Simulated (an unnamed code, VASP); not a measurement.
## Te2W (WTe2 monolayer) in two plane-wave programs

One calculation is typed for both programs; each brings its own data sets and cutoff. How far apart do they land?

Method: plane waves, with VASP 6.6.1 beside it; band structure at PBE and single point at PBE, in the unnamed code.

## (1) The structure

The cell holds 3 atoms: 1 W and 2 Te. Its edges and angles: a = 3.550 Å, b = 3.550 Å, c = 12.000 Å, α = 90.0°, β = 90.0°, γ = 120.0°. Vacuum lies along c.

## (2) VASP: band structure, PBE

The same path points are solved in both programs, so levels can be compared one by one.

Lines of VASP's logs that name or quote its potential files are left out.

The input, INCAR:

```
SYSTEM = Te2W
PREC = Accurate
ENCUT = 340
EDIFF = 1E-08
NELM = 100
ISMEAR = 0
SIGMA = 0.01
LREAL = .FALSE.
ALGO = Normal
GGA = PE
NBANDS = 19
LASPH = .TRUE.
LORBIT = 11
LWAVE = .TRUE.
LCHARG = .FALSE.
KPAR = 8
```

The input, POSCAR:

```
Te2W
1.0
    3.5500000000      0.0000000000      0.0000000000
   -1.7750000000      3.0743901834      0.0000000000
    0.0000000000      0.0000000000     12.0000000000
W Te
1 2
Direct
    0.3333333333      0.6666666667      0.5000000000
    0.6666666667      0.3333333333      0.6509544716
    0.6666666667      0.3333333333      0.3490455284
```

The input, KPOINTS:

```
Automatic mesh
0
Gamma
9 9 1
0 0 0
```

The input, KPOINTS_OPT:

```
Line mode
12
Line-mode
Reciprocal
  0.00000000   0.00000000   0.00000000 GAMMA
  0.50000000   0.00000000   0.00000000 M

  0.50000000   0.00000000   0.00000000 M
  0.33333333   0.33333333   0.00000000 K

  0.33333333   0.33333333   0.00000000 K
  0.00000000   0.00000000   0.00000000 GAMMA

  0.00000000   0.00000000   0.00000000 GAMMA
  0.00000000   0.00000000   0.50000000 A

  0.00000000   0.00000000   0.50000000 A
  0.50000000   0.00000000   0.50000000 L

  0.50000000   0.00000000   0.50000000 L
  0.33333333   0.33333333   0.50000000 H

  0.33333333   0.33333333   0.50000000 H
  0.00000000   0.00000000   0.50000000 A

  0.50000000   0.00000000   0.50000000 L
  0.50000000   0.00000000   0.00000000 M

  0.33333333   0.33333333   0.00000000 K
  0.33333333   0.33333333   0.50000000 H
```

PAW data sets: W_sv_GW and Te_GW (PBE family, release 64).

Started as:

```bash
mpirun -np 8 vasp_std
```

Numbers of over 12 decimals in the logs are rounded to 6 here.

Output:

```text
[banner, memory and clock lines left out]
running    8 mpi-ranks, on    1 nodes
 distrk:  each k-point on    1 cores,    8 groups
 distr:  one band on    1 cores,    1 groups

 POSCAR found type information on POSCAR W Te
 POSCAR found :  2 types and       3 ions
|                                                                             |
|           W    W    AA    RRRRR   N    N  II  N    N   GGGG   !!!           |
|           W    W   A  A   R    R  NN   N  II  NN   N  G    G  !!!           |
|           W    W  A    A  R    R  N N  N  II  N N  N  G       !!!           |
|           W WW W  AAAAAA  RRRRR   N  N N  II  N  N N  G  GGG   !            |
|           WW  WW  A    A  R   R   N   NN  II  N   NN  G    G                |
|           W    W  A    A  R    R  N    N  II  N    N   GGGG   !!!           |
|                                                                             |
|     For optimal performance we recommend to set                             |
|       NCORE = 2 up to number-of-cores-per-socket                            |
|     NCORE specifies how many cores store one orbital (NPAR=cpu/NCORE).      |
|     This setting can greatly improve the performance of VASP for DFT.       |
|     The default, NCORE=1 might be grossly inefficient on modern             |
|     multi-core architectures or massively parallel machines. Do your        |
|     Unfortunately you need to use the default for GW and RPA                |
|     calculations (for HF NCORE is supported but not extensively tested      |
|     yet).                                                                   |
|                                                                             |

 LDA part: xc-table for (Slater+PW92), standard interpolation
 POSCAR, INCAR and KPOINTS ok, starting setup
 FFT: planning ... GRIDC
 FFT: planning ... GRID_SOFT
 FFT: planning ... GRID
 WAVECAR not read
 entering main loop
       N       E                     dE             d eps       ncg     rms          rms(c)
DAV:   1     0.152343792834E+03    0.15234E+03   -0.11207E+04   624   0.824E+02
DAV:   2    -0.133562960739E+02   -0.16570E+03   -0.16280E+03   706   0.238E+02
DAV:   3    -0.231507917316E+02   -0.97945E+01   -0.97078E+01   687   0.559E+01
DAV:   4    -0.233330450045E+02   -0.18225E+00   -0.18163E+00   653   0.837E+00
DAV:   5    -0.233377829186E+02   -0.47379E-02   -0.47371E-02   659   0.138E+00    0.721E+01
DAV:   6    -0.219325297206E+02    0.14053E+01   -0.12528E+01   505   0.148E+01    0.677E+01
DAV:   7    -0.227245976347E+02   -0.79207E+00   -0.14799E+01   546   0.153E+01    0.184E+01
DAV:   8    -0.214921158576E+02    0.12325E+01   -0.53994E+00   559   0.963E+00    0.157E+00
DAV:   9    -0.215146232952E+02   -0.22507E-01   -0.25713E-01   617   0.249E+00    0.193E+00
DAV:  10    -0.215137121975E+02    0.91110E-03   -0.34906E-03   690   0.358E-01    0.122E+00
DAV:  11    -0.215106029910E+02    0.31092E-02   -0.10062E-02   596   0.573E-01    0.118E+00
DAV:  12    -0.215103552059E+02    0.24779E-03   -0.11281E-03   588   0.191E-01    0.593E-02
DAV:  13    -0.215103797060E+02   -0.24500E-04   -0.39224E-04   593   0.830E-02    0.770E-02
DAV:  14    -0.215105346181E+02   -0.15491E-03   -0.33338E-04   561   0.670E-02    0.184E-01
DAV:  15    -0.215105664406E+02   -0.31822E-04   -0.54661E-05   474   0.503E-02    0.779E-02
DAV:  16    -0.215105692606E+02   -0.28200E-05   -0.19058E-05   565   0.187E-02    0.444E-02
DAV:  17    -0.215105696666E+02   -0.40601E-06   -0.42795E-06   597   0.105E-02    0.499E-03
DAV:  18    -0.215105697291E+02   -0.62496E-07   -0.17129E-07   548   0.227E-03    0.541E-03
DAV:  19    -0.215105697916E+02   -0.62495E-07   -0.11686E-07   582   0.194E-03    0.337E-03
DAV:  20    -0.215105697958E+02   -0.42237E-08   -0.11371E-08   429   0.666E-04
   1 F= -.21510570E+02 E0= -.21510570E+02  d E =-.690485E-55
 Start KPOINTS_OPT (optional k-point list driver)
k-point batch [1-12\108]
       N       E                     dE             ncg
DAV:   1    -0.248951773434E+04   -0.67293E+04      632
DAV:   2    -0.449753986247E+04   -0.20080E+04      696
DAV:   3    -0.464103331420E+04   -0.14349E+03      682
DAV:   4    -0.464413621365E+04   -0.31029E+01      625
DAV:   5    -0.464421914482E+04   -0.82931E-01      652
DAV:   6    -0.464422140089E+04   -0.22561E-02      671
DAV:   7    -0.464422142822E+04   -0.27323E-04      660
DAV:   8    -0.464422142916E+04   -0.94820E-06      722
DAV:   9    -0.464422142918E+04   -0.18171E-07      604
DAV:  10    -0.464422142919E+04   -0.30459E-08      513
[...]
k-point batch [97-108\108]
       N       E                     dE             ncg
DAV:   1    -0.275598250005E+04   -0.12126E+05      648
DAV:   2    -0.460533811515E+04   -0.18494E+04      741
DAV:   3    -0.471099282823E+04   -0.10565E+03      631
DAV:   4    -0.471421322733E+04   -0.32204E+01      661
DAV:   5    -0.471430440602E+04   -0.91179E-01      570
DAV:   6    -0.471430871058E+04   -0.43046E-02      743
DAV:   7    -0.471430874776E+04   -0.37183E-04      604
DAV:   8    -0.471430874911E+04   -0.13524E-05      754
DAV:   9    -0.471430874913E+04   -0.20596E-07      521
DAV:  10    -0.471430874914E+04   -0.10350E-08      599
 writing wavefunctions
```

OUTCAR, selected parts (step 2):

```text
ion  position               nearest neighbor table
   1  0.333  0.667  0.500-   2 2.74   3 2.74   2 2.74   3 2.74   2 2.74   3 2.74
   2  0.667  0.333  0.651-   1 2.74   1 2.74   1 2.74   3 3.62
   3  0.667  0.333  0.349-   1 2.74   1 2.74   1 2.74   2 3.62

  LATTYP: Found a hexagonal cell.
 ALAT       =     3.5500000000
 C/A-ratio  =     3.3802816901

 Subroutine GETGRP returns: Found 12 space group operations
 (whereof 12 operations were pure point group operations)

The static configuration has the point symmetry D_3h.

 Found     12 irreducible k-points:

   k-points           NKPTS =     12   k-points in BZ     NKDIM =     12   number of bands    NBANDS=     19

   dimension x,y,z NGX =    24 NGY =   24 NGZ =   72
   dimension x,y,z NGXF=    48 NGYF=   48 NGZF=  144

   ENCUT  =  340.0 eV  24.99 Ry    5.00 a.u.   5.34  5.34 18.04*2*pi/ulx,y,z

   NELECT =      26.0000    total number of electrons

 k-points in reciprocal lattice and weights: Automatic mesh
   0.00000000  0.00000000  0.00000000       0.012
   0.11111111 -0.00000000  0.00000000       0.074
   0.22222222  0.00000000  0.00000000       0.074
   0.33333333 -0.00000000  0.00000000       0.074
   0.44444444  0.00000000  0.00000000       0.074
   0.11111111  0.11111111  0.00000000       0.074
   0.22222222  0.11111111  0.00000000       0.148
   0.33333333  0.11111111  0.00000000       0.148
   0.44444444  0.11111111  0.00000000       0.074
   0.22222222  0.22222222  0.00000000       0.074
   0.33333333  0.22222222  0.00000000       0.148
   0.33333333  0.33333333  0.00000000       0.025

 average (electrostatic) potential at core
       1 -94.0679       2 -91.5683       3 -91.5683

 E-fermi :   2.8025

 k-point     1 :       0.0000    0.0000    0.0000
  band No.  band energies     occupation
    ...
      9       0.8690      2.00000
     10       0.8690      2.00000
     11       1.7808      2.00000
     12       1.7808      2.00000
     13       2.1666      2.00000
     14       5.7570      0.00000
     15       5.7570      0.00000
     16       6.0306      0.00000
     17       6.0306      0.00000
     18       6.2898      0.00000
    ...

 k-point     2 :       0.1111   -0.0000    0.0000
  band No.  band energies     occupation
    ...
      9       0.4612      2.00000
     10       1.0137      2.00000
     11       1.5338      2.00000
     12       1.7774      2.00000
     13       2.1427      2.00000
     14       5.1489      0.00000
     15       5.2379      0.00000
     16       5.6953      0.00000
     17       5.9551      0.00000
     18       6.6491      0.00000
    ...

 k-point     3 :       0.2222    0.0000    0.0000
  band No.  band energies     occupation
    ...
      9      -0.2019      2.00000
     10       1.0158      2.00000
     11       1.3958      2.00000
     12       1.4158      2.00000
     13       1.8996      2.00000
     14       4.3471      0.00000
     15       5.0258      0.00000
     16       5.0606      0.00000
     17       6.3086      0.00000
     18       7.1208      0.00000
    ...

  Total       -0.4325213     -0.4325213     -0.3690512      0.0000000      0.0000000      0.0000000
  in kB       -5.2911432     -5.2911432     -4.5146976      0.0000000      0.0000000      0.0000000
  external PRESSURE =      -5.0323280 kB  Pullay stress =       0.0000000 kB

  energy-cutoff  :      340.00
  volume of cell :      130.97
      direct lattice vectors                 reciprocal lattice vectors
     3.550000000  0.000000000  0.000000000     0.281690141  0.162633879  0.000000000
    -1.775000000  3.074390183  0.000000000     0.000000000  0.325267757  0.000000000
     0.000000000  0.000000000 12.000000000     0.000000000  0.000000000  0.083333333

 POSITION                                       TOTAL-FORCE (eV/Angst)
 -----------------------------------------------------------------------------------
     -0.00000      2.04959      6.00000         0.000000     -0.000000      0.000000
      1.77500      1.02480      7.81145        -0.000000      0.000000      0.066153
      1.77500      1.02480      4.18855        -0.000000      0.000000     -0.066153
 -----------------------------------------------------------------------------------
    total drift:                                0.000001     -0.000000     -0.000000

  FREE ENERGIE OF THE ION-ELECTRON SYSTEM (eV)
  ---------------------------------------------------
  free  energy   TOTEN  =       -21.5105697958 eV

  energy  without entropy=      -21.5105697958  energy(sigma->0) =      -21.51056980

 total charge
# of ion       s       p       d       f       tot
--------------------------------------------------
    1        2.990   5.996   3.084   0.027  12.096
    2        1.601   2.552   0.124   0.000   4.277
    3        1.601   2.552   0.124   0.000   4.277
--------------------------------------------------
tot          6.192  11.101   3.332   0.027  20.651

[... 3 further parts left out ...]
```

This run has no spin polarisation, although W can carry a moment.

## (3) the unnamed code: band structure, PBE

The unnamed code runs on its default PAW (the set named soft_2) files.

The same cell, functional, mesh and smearing now go to the unnamed code, which takes its cutoff from its data sets.

The input, input.yaml:

```yaml
crystal:
  lattice:
    - [3.55, 0.0, 0.0]
    - [-1.775, 3.0743901834, 0.0]
    - [0.0, 0.0, 12.0]
  atoms:
    - { symbol: W, position: [0.3333333333, 0.6666666667, 0.5] }
    - { symbol: Te, position: [0.6666666667, 0.3333333333, 0.6509544716] }
    - { symbol: Te, position: [0.6666666667, 0.3333333333, 0.3490455284] }
hamiltonian:
  xc: pbe
  pseudopotentials: { kind: paw }
kpoints:
  mp_grid: { grid: [9, 9, 1] }
  band_path:
    path:
      - [0.0, 0.0, 0.0]
      - [0.13636, 0.0, 0.0]
      - [0.31818, 0.0, 0.0]
      - [0.5, 0.0, 0.0]
      - [0.4697, 0.06061, 0.0]
      - [0.40909, 0.18182, 0.0]
      - [0.34848, 0.30303, 0.0]
      - [0.30303, 0.30303, 0.0]
      - [0.18182, 0.18182, 0.0]
      - [0.06061, 0.06061, 0.0]
      - [0.0, 0.0, 0.0]
      - [0.0, 0.0, 0.18182]
      - [0.0, 0.0, 0.36364]
      - [0.0, 0.0, 0.5]
      - [0.13636, 0.0, 0.5]
      - [0.31818, 0.0, 0.5]
      - [0.5, 0.0, 0.5]
      - [0.4697, 0.06061, 0.5]
      - [0.40909, 0.18182, 0.5]
      - [0.34848, 0.30303, 0.5]
      - [0.33333, 0.33333, 0.5]
      - [0.30303, 0.30303, 0.5]
      - [0.18182, 0.18182, 0.5]
      - [0.06061, 0.06061, 0.5]
      - [0.5, 0.0, 0.5]
      - [0.5, 0.0, 0.31818]
      - [0.5, 0.0, 0.13636]
      - [0.5, 0.0, 0.0]
      - [0.33333, 0.33333, 0.13636]
      - [0.33333, 0.33333, 0.31818]
      - [0.33333, 0.33333, 0.5]
    npoints: 1
scf:
  occupations: { method: gaussian, width: 0.01 }
  n_extra_bands: 7
output:
  forces: true
  eigenvalues: true
  write_density: true
  write_potential: true
  elf: true
  volumetric_format: npy
```

Started as:

```bash
dft run input.yaml --threads 2 --pin off --max-ram 4608MiB --backend cpu --events-out ev --progress --plain --runs-dir out
```

Output:

```text
scf.n_extra_bands = 7 over 23 filled bands (N_el = 46.0): the run solves 30 bands
Engine: dft, aarch64-unknown-linux-gnu
Pseudopotentials: kind: paw
Pseudopotential: W, paw, valence charge 14, recommended cutoff 420 eV (normal), W.paw
Pseudopotential: Te, paw, valence charge 16, recommended cutoff 420 eV (normal), Te.paw
Functional definition: PBE
  parameter kappa = 0.804
  parameter beta = 0.066725
  exchange = pbe_x(kappa = kappa, mu = beta*pi^2/3)
  correlation = pbe_c(beta = beta)
Crystal: 3 atoms, lattice volume = 130.969 Å³
Basis set: ecut = 420 eV, 2543 PW (Γ), exchange–correlation on 48×48×162 points (8 copies of the dense FFT grid, shifted against one another)
Bands: 30, of which v1, the nominal top of the filled ones, is band 23 counted from 1 (22 counted from 0)
Symmetry: 12 space group operations
Space group: P-6m2 (ITA 187), of the structure as read, at distance tolerance 5.1e-5 Å
k-points: 12 of 81 (time reversal used)
Non-local potential: W, projectors of the file, l = 0: 3, l = 1: 2, l = 2: 2, l = 3: 1
Non-local potential: Te, projectors of the file, l = 0: 2, l = 1: 2, l = 2: 2, l = 3: 2
PAW form: soft (Blöchl's): semilocal exchange-correlation on the pseudo side does not see the compensation charge
PAW one-centre angular grid: W, 590 points (default); XC on 64 Gauss nodes
PAW one-centre angular grid: Te, 590 points (default); XC on 64 Gauss nodes
Initial density: superposition of atomic densities (neutral atoms: chi_scale 0, normalization atom), corrected by the library's trained network
Initial wavefunctions: pseudopotential atomic-orbital guess
Functional: x = pbe(κ = 0.804, μ = 0.219515), c = pbe(β = 0.066725)
SCF iter   1: F=—  HF=-24344.923323 eV  |F-HF|=—  |Δ(HF+E_count)|=         —  Δρ=3.41e-3  dr2=7.12e-3  ethr=1.77e-3  ⟨swp⟩=8.7  Hψ=1860  notcnv=0
preconditioner: auto → Resta (q_TF=auto, 2.292 Å⁻¹)  ε∞=3.7  [insulator: Δε(μ)=1.091 eV  Ē_g=8.453 eV  σ=0.010 eV  W_gap=1.00  n_scr=26 (ndim 8)  ℏωp=13.8 eV  f_vac=0.412  D(μ)=0.00/eV (n_scr^D=0)  ε∞_Penn≈3.7  vacuum switching on, ρ_ref=5.2e-3 e/Å³]
SCF iter   2: F=—  HF=-24344.928802 eV  |F-HF|=—  |Δ(HF+E_count)|=   5.48e-3  Δρ=1.88e-3  dr2=2.66e-3  ethr=1.55e-5  ⟨swp⟩=2.9  Hψ=799  notcnv=0  defer=26
SCF iter   3: F=—  HF=-24344.931676 eV  |F-HF|=—  |Δ(HF+E_count)|=   2.87e-3  Δρ=8.01e-4  dr2=3.38e-3  ethr=5.78e-6  ⟨swp⟩=3.7  Hψ=540  notcnv=0  defer=26
SCF iter   4: F=—  HF=-24344.931306 eV  |F-HF|=—  |Δ(HF+E_count)|=   3.70e-4  Δρ=1.60e-4  dr2=5.18e-5  ethr=5.78e-6  ⟨swp⟩=2.1  Hψ=434  notcnv=0  defer=26
SCF iter   5: F=—  HF=-24344.931343 eV  |F-HF|=—  |Δ(HF+E_count)|=   3.68e-5  Δρ=7.66e-5  dr2=1.28e-5  ethr=1.13e-7  ⟨swp⟩=2.5  Hψ=559  notcnv=0  defer=26
SCF iter   6: F=—  HF=-24344.931347 eV  |F-HF|=—  |Δ(HF+E_count)|=   4.53e-6  Δρ=2.17e-5  dr2=1.64e-6  ethr=2.78e-8  ⟨swp⟩=2.0  Hψ=452  notcnv=0  defer=26
SCF iter   7: F=—  HF=-24344.931348 eV  |F-HF|=—  |Δ(HF+E_count)|=   2.67e-7  Δρ=6.03e-6  dr2=1.37e-7  ethr=3.56e-9  ⟨swp⟩=2.0  Hψ=415  notcnv=0  defer=26
SCF iter   8: F=-24344.931348 eV  HF=-24344.931348 eV  |F-HF|=4.31e-9  |Δ(HF+E_count)|=  8.26e-10  Δρ=1.21e-6  dr2=5.39e-9  ethr=2.17e-10  ⟨swp⟩=16.7  Hψ=2521  notcnv=0
SCF 1 converged in 8 iterations: F = -24344.931348 eV  dr2 = 5.39e-9
  greatest PAW one-centre occupation: 0.999 electrons in one spin orbital (limit 2), on the W atom at site 0 (counted from 0), in its partial waves of l = 0
NSCF: frozen V_eff on 31 k-points
WARN: The output density's exchange-correlation potential varies sharply where the density is thin. Do not read a vacuum level from v_tot or v_xc, or from such a field of the output density. On a cell that repeats whose density bears no net charge and no dipole along the vacuum's axis use v_es (v_loc + v_h of the components); under efield.dipole_correction with no amplitude use v_es + v_field, which holds any externa [...]
SCF converged after 8 iterations
Free energy (F): -24344.931348 eV
Harris-Foulkes:  -24344.931348 eV  (|F-HF|=4.31e-9)
Internal energy: -24344.931348 eV  (E = F + TS)
E sigma→0 (E₀):  -24344.931348 eV
Fermi energy:    5.897832 eV
--- Per-component energies (eV) ---
  E_band       = -943.870129
  E_kinetic    = 812.122588
  E_local      = -13045.585789  (includes V_loc(G=0)·N_el)
  E_nonlocal   = -618.320530
  E_hartree    = 6620.855774
  E_xc         = -515.306795
  E_vxc        = -446.877823  (∫ρ·V_xc dr)
  E_paw        = -17888.469256  (= ΣΔE_a)
  E_vpaw       = -886.913160  (= ΣTr[D̂ρ^β])
  E_aug_tail   = -0.000409  (compensation charges beyond the density's cutoff)
  E_ewald      = 289.773070
  E_smearing   = -0.000000  (= −TS)
  E_closure    = 0.000000  (closes the sum)
  Σ components = -24344.931348   (vs F -24344.931348, Δ=0.00e0)
--- Forces (eV/Å), atoms counted from 1 ---
  atom   1  W      0.00000000     0.00000000     0.00000000
  atom   2  Te     0.00000000     0.00000000     0.08068587
  atom   3  Te     0.00000000     0.00000000    -0.08068587
  max |Σ_I F_I| component: 1.39e-17 eV/Å
--- Band table (eV; the first three rows and the last of 12) ---
  k-point 0: bands = [... 19 lower, 3.5385, 4.4506, 4.4506, 4.8321, 8.4213, 8.4213, 8.6919, 8.6919, ... 3 higher]
  k-point 1: bands = [... 19 lower, 3.6830, 4.2033, 4.4427, 4.8080, 7.8122, 7.9039, 8.3576, 8.6192, ... 3 higher]
  k-point 2: bands = [... 19 lower, 3.6848, 4.0645, 4.0744, 4.5653, 7.0125, 7.6947, 7.7248, 8.9724, ... 3 higher]
  k-point 11: bands = [... 19 lower, 2.1585, 2.1662, 3.4664, 5.3596, 6.4361, 7.4404, 8.1988, 9.5875, ... 3 higher]
```

Run time: 11 s. Hardware: 2 threads of Arm Neoverse N1, shared host; peak memory 0.38 GiB; 20 s of CPU time.

Reading the cycles: dr2 is the Hartree energy of the density residual (eV), the measure of convergence; HF is the Harris–Foulkes estimate of the energy, which meets the free energy F at convergence.

[end of part 1 of 2]

[Lines on the potential files, build, host, timing and source positions are cut from VASP's logs without a mark.]

[Logs are printed without paths, hosts, clocks, repeated set-up lines and the standing remarks that a program may print on its own settings, such as how far it seeks lower states.]

[Hosts, paths, dates, database ids (printed as entryN), source tags and the programs' standing remarks are cut or masked in the printed files.]
